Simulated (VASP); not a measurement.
These are HSE06 screened hybrid, VASP's PBE PAW potentials (set 64) (plane waves; VASP 6.6.1) values and carry that method's errors.

The input files of a VASP run:

KPOINTS:
```
Automatic mesh
0
Gamma
1 1 1
0 0 0
```

### POSCAR
```
C33Si32
1
    8.7583314355     0.0000000000     0.0000000000
    0.0000000000     8.7583314355     0.0000000000
    0.0000000000     0.0000000000     8.7583314355
Si C
32 33
Direct
  0.5003849684   0.0019135332   0.9985273318
  0.7505316105   0.2518616486   0.9964360324
  0.7497061023   0.0007119001   0.2472144097
  0.0015820011   0.0006123099   0.9971941720
  0.2523051019   0.2514979848   0.9962692065
  0.5007232443   0.5016525329   0.9985067485
  0.7514166588   0.7516175342   0.9983739796
  0.2472555995   0.0084908885   0.2562717457
  0.5082019504   0.2561941418   0.2471515544
  0.7532465312   0.5043924559   0.2458223777
  0.5086215302   0.9970886331   0.5027735511
  0.7521126826   0.2514326617   0.4976420562
  0.7529120420   0.9983795533   0.7516998899
  0.0021965586   0.5023696685   0.9950101708
  0.2512242223   0.7523238584   0.9986318855
  0.9889664161   0.2517586990   0.2379293983
  0.2509819591   0.4998719152   0.2506697690
  0.4998969652   0.7523949854   0.2500330751
  0.9913494699   0.9927310752   0.4976533061
  0.1733969566   0.2291631445   0.4701168140
  0.5101400510   0.5047768071   0.4949642373
  0.7508565142   0.7519277734   0.4976842636
  0.2509961936   0.0018377001   0.7485107213
  0.5114449105   0.2485360782   0.7546791296
  0.7502281991   0.5033507800   0.7497666801
  0.0016624519   0.7515740176   0.2479452150
  0.9929943681   0.5064189167   0.4975501634
  0.2523112600   0.7505622276   0.4982278399
  0.9945148165   0.2520736860   0.7531784252
  0.2559024313   0.4962590574   0.7446207547
  0.5011744843   0.7518616042   0.7498591185
  0.0022980748   0.7487284205   0.7491771958
  0.6265897140   0.1270306409   0.1215907349
  0.8724953507   0.3789797753   0.1160215610
  0.8738415634   0.1251121614   0.3718085507
  0.1250314832   0.1286195700   0.1220822122
  0.3759192623   0.3756991085   0.1248019504
  0.6245418795   0.6281818223   0.1232123438
  0.8770811596   0.8766040731   0.1230997268
  0.3975065911   0.1385662000   0.3878839944
  0.6333588542   0.3795091493   0.3705858535
  0.8738921800   0.6303175855   0.3718757733
  0.6317307103   0.1233984428   0.6263025692
  0.8741412698   0.3777447054   0.6245303180
  0.8745299646   0.1252140437   0.8758490792
  0.1270104913   0.6263448200   0.1227031850
  0.3750073287   0.8819370674   0.1287352894
  0.0999882796   0.3862913964   0.3584699224
  0.3763850851   0.6250387062   0.3745733073
  0.6272858725   0.8756174397   0.3730033357
  0.1075364000   0.1169045790   0.6303043795
  0.4030211129   0.3739239438   0.6239179183
  0.6276482180   0.6302871072   0.6236970433
  0.8742773334   0.8712048130   0.6254775176
  0.3767099080   0.1262237437   0.8716033174
  0.6283314046   0.3780272725   0.8761498712
  0.8764338999   0.6269060587   0.8733803389
  0.1251775986   0.8758817151   0.3755570859
  0.1274867200   0.6226640989   0.6214809661
  0.3761317689   0.8774732856   0.6243694904
  0.1272120519   0.3751351529   0.8701946663
  0.3764860834   0.6247020720   0.8721724285
  0.6253873847   0.8758972347   0.8753459750
  0.1266472897   0.8758660443   0.8725438032
  0.3611454594   0.2780919774   0.4900282726
```

INCAR:
```
SYSTEM = C33Si32
PREC = Normal
ENCUT = 400
EDIFF = 1E-5
NELM = 50
ALGO = Normal
LREAL = Auto
LASPH = .TRUE.
ISMEAR = 0
SIGMA = 0.05
GGA = PE
LWAVE = .FALSE.
LCHARG = .FALSE.
NELMIN = 4
ISYM = 0
NELECT = 261.0
ISPIN = 2
NUPDOWN = 1
MAGMOM = 65*0.0154
LORBIT = 10
HFSCREEN = 0.2
AEXX = 0.25
LHFCALC = .TRUE.
PRECFOCK = Fast
ISIF = 0
```

POTCAR, in this order: Si C (PBE.64 set). Program: vasp_gam. Read from the step before: WAVECAR.

The cell is charged, with a uniform compensating background. The supercell is sampled at Γ alone, which is coarse: total energies, pressure and levels can be off, energies of defects by several tenths of an eV.

Problem. Predict the energy per atom (σ→0).

Solution. 
| Item | Value |
|---|---|
| energy per atom (σ→0) | -8.476 eV/atom |

File OSZICAR:
```
...
DAV:   4    -0.550924630787E+03    0.57293E-02   -0.58275E-03   728   0.159E-01    0.366E+00
DAV:   5    -0.550922530913E+03    0.20999E-02   -0.13184E-03   768   0.833E-02    0.210E+00
DAV:   6    -0.550921900700E+03    0.63021E-03   -0.66470E-04   728   0.556E-02    0.119E+00
DAV:   7    -0.550921687672E+03    0.21303E-03   -0.10346E-04   752   0.268E-02    0.685E-01
DAV:   8    -0.550921621700E+03    0.65972E-04   -0.59142E-05   740   0.185E-02    0.386E-01
DAV:   9    -0.550921603127E+03    0.18573E-04   -0.13664E-05   428   0.953E-03    0.222E-01
DAV:  10    -0.550921598064E+03    0.50628E-05   -0.54598E-06   392   0.651E-03
   1 F= -.55092160E+03 E0= -.55092160E+03  d E =-.114694E-16  mag=     1.0000
```

The cell is a supercell with a defect, built from SiC (zinc blende): C_i, charge -1. The added carbon shares a silicon site with its atom (a C–Si split interstitial), a metastable configuration: the C–C split interstitial on a carbon site is the usual ground state. The cell's shape comes from a PBE relaxation.
